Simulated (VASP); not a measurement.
# CS2 in VASP: molecular dynamics with r2SCAN+D3(BJ)

Aim: the molecular dynamics of CS2 with r2SCAN+D3(BJ).

All numbers are computed with VASP 6.6.1; they aren't measurements. Logs are shortened: lines on timing, memory, paths and dates and some standing lists are left out, and cuts for length are marked.

### 1 The cell of the first run

The cell holds a disordered packing, 24 atoms: a = 8.963 Å, b = 8.963 Å, c = 8.963 Å, α = 90.00°, β = 90.00°, γ = 90.00°.

### 2 Molecular dynamics, r2SCAN+D3(BJ)

Contents of POSCAR:

```
CS2
1.0
    8.9628090000      0.0000000000      0.0000000000
    0.0000000000      8.9628090000      0.0000000000
    0.0000000000      0.0000000000      8.9628090000
S C
16 8
Direct
    0.8362636000      0.6447127500      0.0352473000
    0.5725251600      0.8387087500      0.1490141100
    0.1998914500      0.1962546400      0.4240231400
    0.1267738900      0.4114218800      0.1624789500
    1.0486850300      0.6106285200      0.6136669800
    0.7812511400      0.5127304700      0.4163513600
    0.5208337700      1.0101623300      0.5127035500
    0.7437935600      0.8798123700      0.7430756000
    0.4858570900      0.4130903800      1.0257932400
    0.4616266900      0.5871620300      0.7274697200
   -0.0963068900      0.9284591100      0.3666877100
    0.1914099400      0.7934592300      0.2296277400
    0.2136813000     -0.0648529500      0.8553936300
    0.1777900500      0.2741972500      0.7961132100
    0.8241753700      0.1596462300      1.0598351200
    0.7769228000      0.2969159800      0.7457118600
    0.7044005900      0.7421071900      0.0913454700
    0.1634443900      0.3040887100      0.2932743800
    0.9151055500      0.5603947800      0.5153032900
    0.6324856900      0.9451628200      0.6284296800
    0.4743872600      0.5004431600      0.8771022300
    0.0477241900      0.8628178900      0.2976000500
    0.1956619900      0.1049462700      0.8265643800
    0.7999477700      0.2288377100      0.9029619900
```

Contents of INCAR.step1:

```
SYSTEM = CS2
PREC     = Accurate       ! precision mode
ENCUT    = 520            ! plane-wave cutoff, eV
ISMEAR   = -1             ! smearing method
SIGMA    = 0.02           ! smearing width, eV
LREAL    = Auto         
LASPH    = .TRUE.         ! aspherical terms in the spheres
NELM     = 100            ! most SCF steps
NBANDS   = 82             ! bands
ISYM     = 0            
GGA      = PE             ! functional
ALGO     = Normal         ! electronic algorithm
EDIFF    = 1E-4           ! SCF threshold, eV
LWAVE    = .TRUE.         ! write WAVECAR
LCHARG   = .FALSE.        ! write CHGCAR
```

Contents of INCAR.step2:

```
SYSTEM = CS2
PREC     = Accurate       ! precision mode
ENCUT    = 520            ! plane-wave cutoff, eV
EDIFF    = 1E-5           ! SCF threshold, eV
ISMEAR   = -1             ! smearing method
SIGMA    = 0.02           ! smearing width, eV
LREAL    = Auto         
LASPH    = .TRUE.         ! aspherical terms in the spheres
NELM     = 100            ! most SCF steps
ALGO     = Normal         ! electronic algorithm
ISIF     = 2              ! what is computed and relaxed
LWAVE    = .FALSE.        ! write WAVECAR
LCHARG   = .TRUE.         ! write CHGCAR
METAGGA  = R2SCAN         ! meta-GGA
LMIXTAU  = .TRUE.       
IVDW     = 12             ! dispersion correction
VDW_S6   = 1.0          
VDW_S8   = 0.78981345   
VDW_A1   = 0.49484001   
VDW_A2   = 5.73083694   
NBANDS   = 82             ! bands
IBRION   = 0              ! ionic algorithm
NSW      = 40             ! ionic steps
POTIM    = 1.5            ! step
TEBEG    = 700.0        
TEEND    = 700.0        
ISYM     = 0            
NELMIN   = 4            
RANDOM_SEED= 195073 0 0   
MDALGO   = 3            
LANGEVIN_GAMMA= 20 20        
ISTART   = 1
```

Contents of KPOINTS:

```
regular mesh
0
G
  1 1 1
  0 0 0
```

Potentials or basis: VASP PAW PBE potentials, release 64 (S, C).

Started as:

```sh
cat potpaw_PBE.64/S/POTCAR potpaw_PBE.64/C/POTCAR > POTCAR
cp INCAR.step1 INCAR
mpirun -np 1 vasp_gam > vasp.out
cp INCAR.step2 INCAR
mpirun -np 1 vasp_gam > vasp.out
```

OUTCAR:

```text
SYSTEM = CS2
   PREC = Accurate
   ENCUT = 520
   EDIFF = 1E-5
   ISMEAR = -1
   LREAL = Auto
   LASPH = .TRUE.
   NELM = 100
   ISIF = 2
   METAGGA = R2SCAN
   IVDW = 12
   IBRION = 0
   NSW = 40
   POTIM = 1.5
   TEBEG = 700.0
   ISYM = 0
   NELMIN = 4
   ISTART = 1
 IVDW          = 12

 ion  position               nearest neighbor table
   1  0.836  0.645  0.035-  17 1.55
   2  0.573  0.839  0.149-  17 1.55
   3  0.200  0.196  0.424-  18 1.55
   4  0.127  0.411  0.162-  18 1.55
   5  0.049  0.611  0.614-  19 1.55
   6  0.781  0.513  0.416-  19 1.55
[... 8 lines left out ...]
  15  0.824  0.160  0.060-  24 1.55
  16  0.777  0.297  0.746-  24 1.55
  17  0.704  0.742  0.091-   1 1.55   2 1.55
  18  0.163  0.304  0.293-   4 1.55   3 1.55
  19  0.915  0.560  0.515-   6 1.55   5 1.55
  20  0.632  0.945  0.628-   8 1.55   7 1.55
  21  0.474  0.500  0.877-   9 1.55  10 1.55
  22  0.048  0.863  0.298-  11 1.55  12 1.55
  23  0.196  0.105  0.827-  14 1.55  13 1.55
  24  0.800  0.229  0.903-  16 1.55  15 1.55

IMPORTANT INFORMATION: All symmetrisations will be switched off!
NOSYMM: (Re-)initialisation of all symmetry stuff for point group C_1.

----------------------------------------------------------------------------------------

                                     Primitive cell

  volume of cell :     719.9999

  direct lattice vectors                    reciprocal lattice vectors
     8.962809000  0.000000000  0.000000000     0.111572164  0.000000000  0.000000000
     0.000000000  8.962809000  0.000000000     0.000000000  0.111572164  0.000000000
     0.000000000  0.000000000  8.962809000     0.000000000  0.000000000  0.111572164

  length of vectors
     8.962809000  8.962809000  8.962809000     0.111572164  0.111572164  0.111572164

  position of ions in fractional coordinates (direct lattice)
     0.836263600  0.644712750  0.035247300
     0.572525160  0.838708750  0.149014110
     0.199891450  0.196254640  0.424023140
     0.126773890  0.411421880  0.162478950
     0.048685030  0.610628520  0.613666980
     0.781251140  0.512730470  0.416351360
[... 16 lines left out ...]
     0.195661990  0.104946270  0.826564380
     0.799947770  0.228837710  0.902961990

  ion indices of the primitive-cell ions
   primitive index   ion index
                 1           1
                 2           2
                 3           3
                 4           4
                 5           5
                 6           6
[... 16 lines left out ...]
                23          23
                24          24

----------------------------------------------------------------------------------------

 KPOINTS: regular mesh

Automatic generation of k-mesh.
 Grid dimensions read from file:
 generate k-points for:    1    1    1

 Generating k-lattice:

  Cartesian coordinates                     Fractional coordinates (reciprocal lattice)
     0.111572164  0.000000000  0.000000000     1.000000000  0.000000000  0.000000000
     0.000000000  0.111572164  0.000000000     0.000000000  1.000000000  0.000000000
     0.000000000  0.000000000  0.111572164     0.000000000  0.000000000  1.000000000

  Length of vectors
     0.111572164  0.111572164  0.111572164

  Shift w.r.t. Gamma in fractional coordinates (k-lattice)
     0.000000000  0.000000000  0.000000000

 Subroutine IBZKPT returns following result:
 ===========================================

 Found      1 irreducible k-points:

 Following reciprocal coordinates:
            Coordinates               Weight
  0.000000  0.000000  0.000000      1.000000
   k-points           NKPTS =      1   k-points in BZ     NKDIM =      1   number of bands    NBANDS=     82
   number of dos      NEDOS =    301   number of ions     NIONS =     24
   total plane-waves  NPLWV = 343000
   dimension x,y,z NGX =    70 NGY =   70 NGZ =   70
   dimension x,y,z NGXF=   140 NGYF=  140 NGZF=  140
   ions per type =              16   8
   NGX,Y,Z   is equivalent  to a cutoff of  12.98, 12.98, 12.98 a.u.
   NGXF,Y,Z  is equivalent  to a cutoff of  25.97, 25.97, 25.97 a.u.
 SYSTEM =  CS2
   PREC   = accura    normal or accurate (medium, high low for compatibility)
   ISTART =      1    job   : 0-new  1-cont  2-samecut
   ICHARG =      0    charge: 1-file 2-atom 10-const
   ISPIN  =      1    spin polarized calculation?
   LNONCOLLINEAR =      F non collinear calculations
   LSORBIT =      F    spin-orbit coupling
   LASPH  =      T    aspherical Exc in radial PAW
   ENCUT  =  520.0 eV  38.22 Ry    6.18 a.u.  16.66 16.66 16.66*2*pi/ulx,y,z
   NELM   =    100;   NELMIN=  4; NELMDL=  0     # of ELM steps
   EDIFF  = 0.1E-04   stopping-criterion for ELM
   LREAL  =      T    real-space projection
   EDIFFG = 0.1E-03   stopping-criterion for IOM
   NSW    =     40    number of steps for IOM
   IBRION =      0    ionic relax: 0-MD 1-quasi-New 2-CG
   NFREE  =      0    steps in history (QN), initial steepest desc. (CG)
   ISIF   =      2    stress and relaxation
   ISYM   =      0    0-nonsym 1-usesym 2-fastsym
   POTIM  = 1.5000    time-step for ionic-motion
   TEBEG  =  700.0;   TEEND  = 700.0 temperature during run
   PSTRESS=    0.0 pullay stress
   NELECT =     128.0000    total number of electrons
   NUPDOWN=      -1.0000    fix difference up-down
   EMIN   =  10.00;   EMAX   =-10.00  energy-range for DOS
   EFERMI =   0.00;   METHOD = LEGACY
   ISMEAR =    -1;   SIGMA  =   0.02  broadening in eV -4-tet -1-fermi 0-gaus
   EFERMI_NEDOS =   21; number of points for ismear=-14 and -15
   IALGO  =     38    algorithm
   IMIX   =      4    mixing-type and parameters
     AMIX     =   0.40;   BMIX     =  1.00
     AMIX_MAG =   1.60;   BMIX_MAG =  1.00
  volume/ion in A,a.u.               =      30.00       202.45
  Fermi-wavevector in a.u.,A,eV,Ry     =   0.920522  1.739534 11.529034  0.847360
  Thomas-Fermi vector in A             =   2.045836
   LORBIT       =      0    0 simple, 1 ext, 2 COOP (PROOUT), +10 PAW based schemes
   METAGGA = R2SCAN    functional components
   LHFCALC =     F    Hartree Fock is set to
   AEXX    =    0.0000 exact exchange contribution
   IVDW    =    12    specifies the selected vdW correction
   LEPSILON=     F    determine dielectric tensor
   LRPA    =     F    only Hartree local field effects (RPA)
 molecular dynamics for ions
 non-spin polarized calculation
  energy-cutoff  :      520.00
  volume of cell :      720.00
 maximum number of plane-waves:      9691
 NGX is ok and might be reduce to    70
   NGX = 33   NGY = 33   NGZ = 33

--------------------------------------- Ionic step        1  -------------------------------------------

 number of electron     127.9999998 magnetization

 Free energy of the ion-electron system (eV)
  ---------------------------------------------------
  ext. energy  EPLUGINS =         0.00000000
  ---------------------------------------------------
  free energy    TOTEN  =      -200.87835460 eV

  energy without entropy =     -200.87835460  energy(sigma->0) =     -200.87835460

------------------------ aborting loop because EDIFF is reached ----------------------------------------

 Edisp (eV)   -1.65555

 E8    (eV) :    -0.4261

  FORCE on cell =-STRESS in cart. coord.  units (eV):
  Direction    XX          YY          ZZ          XY          YZ          ZX
  --------------------------------------------------------------------------------------
  -------------------------------------------------------------------------------------
  Total      -0.31370    -1.08531    -2.24686     1.48968    -0.11805    -0.20430
  in kB      -0.69807    -2.41509    -4.99983     3.31490    -0.26269    -0.45461
  external pressure =       -2.70 kB  Pullay stress =        0.00 kB
[... 189 lines left out ...]
  ENERGY OF THE ELECTRON-ION-THERMOSTAT SYSTEM (eV)
  ---------------------------------------------------
% ion-electron   TOTEN  =      -202.371326  see above
  kinetic energy EKIN   =         1.711049
  kin. lattice  EKIN_LAT=         0.000000  (temperature  551.55 K)
  nose potential ES     =         0.000000
  nose kinetic   EPS    =         0.000000
  ---------------------------------------------------
  total energy   ETOTAL =      -200.660277 eV

[... ionic steps 4 to 37 ...]

--------------------------------------- Ionic step       38  -------------------------------------------

 number of electron     128.0000001 magnetization

------------------------ aborting loop because EDIFF is reached ----------------------------------------

 Edisp (eV)   -1.65296

 E8    (eV) :    -0.4250
[... 125 lines left out ...]
  ENERGY OF THE ELECTRON-ION-THERMOSTAT SYSTEM (eV)
  ---------------------------------------------------
% ion-electron   TOTEN  =      -201.428032  see above
  kinetic energy EKIN   =         1.560466
  kin. lattice  EKIN_LAT=         0.000000  (temperature  503.01 K)
  nose potential ES     =         0.000000
  nose kinetic   EPS    =         0.000000
  ---------------------------------------------------
  total energy   ETOTAL =      -199.867566 eV

--------------------------------------- Ionic step       40  -------------------------------------------

 number of electron     127.9999998 magnetization

 Free energy of the ion-electron system (eV)
  ---------------------------------------------------
  ext. energy  EPLUGINS =         0.00000000
  ---------------------------------------------------
  free energy    TOTEN  =      -199.77555712 eV

  energy without entropy =     -199.77555712  energy(sigma->0) =     -199.77555712

 E-fermi :  -0.7485     XC(G=0):  -7.1821

 val. band max:       -1.2524362488   @ k =   0.0000   0.0000   0.0000
 cond. band min:       1.7361202084   @ k =   0.0000   0.0000   0.0000
 fundamental gap:      2.9885564573
 Fermi energy:        -0.7485099972

 k-point     1 :       0.0000    0.0000    0.0000
  band No.  band energies     occupation
      1     -17.4744      2.00000
      2     -17.2899      2.00000
      3     -17.2228      2.00000
      4     -17.1878      2.00000
      5     -17.1026      2.00000
      6     -17.0451      2.00000
[... 68 lines left out ...]
     75       2.5246      0.00000
     76       2.6223      0.00000
 [bands above 76 left out]

------------------------ aborting loop because EDIFF is reached ----------------------------------------

 Edisp (eV)   -1.65283

 E8    (eV) :    -0.4249

  FORCE on cell =-STRESS in cart. coord.  units (eV):
  Direction    XX          YY          ZZ          XY          YZ          ZX
  --------------------------------------------------------------------------------------
  -------------------------------------------------------------------------------------
  Total      -5.84903    -3.06522    -7.35444     3.76009     0.17182    -3.70314
  in kB     -13.01553    -6.82087   -16.36545     8.36713     0.38233    -8.24040
  external pressure =      -12.07 kB  Pullay stress =        0.00 kB
[... 45 lines left out ...]
  ENERGY OF THE ELECTRON-ION-THERMOSTAT SYSTEM (eV)
  ---------------------------------------------------
% ion-electron   TOTEN  =      -201.428391  see above
  kinetic energy EKIN   =         1.604554
  kin. lattice  EKIN_LAT=         0.000000  (temperature  517.22 K)
  nose potential ES     =         0.000000
  nose kinetic   EPS    =         0.000000
  ---------------------------------------------------
  total energy   ETOTAL =      -199.823837 eV
```

Run time: 69 min. Hardware: 1 thread of Intel Xeon 6975P-C (Granite Rapids), shared host; peak memory 0.95 GiB.

Results:

```yaml
Dispersion_energy_per_atom: -0.069 eV
```

The path:
```csv
step,potential energy change (eV),largest force (eV/Å),pressure (GPa),volume (Å³),temperature (K)
1,0.0000,0.3841,-0.27,720.00,672
2,0.0569,1.5824,-0.27,720.00,613
3,0.1626,2.8984,-0.22,720.00,552
4,0.2675,3.6345,-0.21,720.00,539
5,0.3245,3.6361,-0.22,720.00,550
6,0.3682,3.1409,-0.25,720.00,526
7,0.4040,2.7205,-0.28,720.00,513
8,0.4530,2.5391,-0.31,720.00,524
9,0.4971,1.9952,-0.29,720.00,524
10,0.5735,2.2370,-0.27,720.00,494
11,0.6674,2.5924,-0.24,720.00,449
12,0.7381,3.1225,-0.23,720.00,424
13,0.7921,3.5386,-0.17,720.00,412
14,0.7820,3.4149,-0.13,720.00,433
15,0.7175,2.8910,-0.10,720.00,462
16,0.6754,2.8035,-0.08,720.00,471
17,0.6595,2.5136,-0.01,720.00,509
18,0.6860,3.1233,0.11,720.00,549
19,0.6955,3.2540,0.27,720.00,564
20,0.6605,3.2013,0.38,720.00,583
21,0.6389,2.9303,0.49,720.00,599
22,0.6385,3.5360,0.62,720.00,609
23,0.6365,3.9687,0.72,720.00,610
24,0.6750,4.3803,0.85,720.00,590
25,0.7095,5.3277,1.00,720.00,570
26,0.7484,5.2084,1.15,720.00,555
27,0.7819,4.4737,1.23,720.00,557
28,0.7932,3.7341,1.19,720.00,579
29,0.8237,5.3207,1.12,720.00,596
30,0.8309,5.6199,0.95,720.00,615
31,0.7826,4.5598,0.73,720.00,628
32,0.7255,3.1337,0.47,720.00,651
33,0.7239,3.6092,0.23,720.00,636
34,0.8238,3.4942,-0.05,720.00,578
35,0.9598,3.9514,-0.29,720.00,528
36,1.0695,4.8687,-0.55,720.00,491
37,1.1162,4.7434,-0.74,720.00,483
38,1.1300,3.9140,-0.91,720.00,480
39,1.1059,3.1944,-1.10,720.00,503
40,1.1055,3.7097,-1.21,720.00,517
```

Caveat: the k points lie up to 0.70 Å⁻¹ apart; the PAW data sets were made with another functional, which shifts forces and pressure a little.
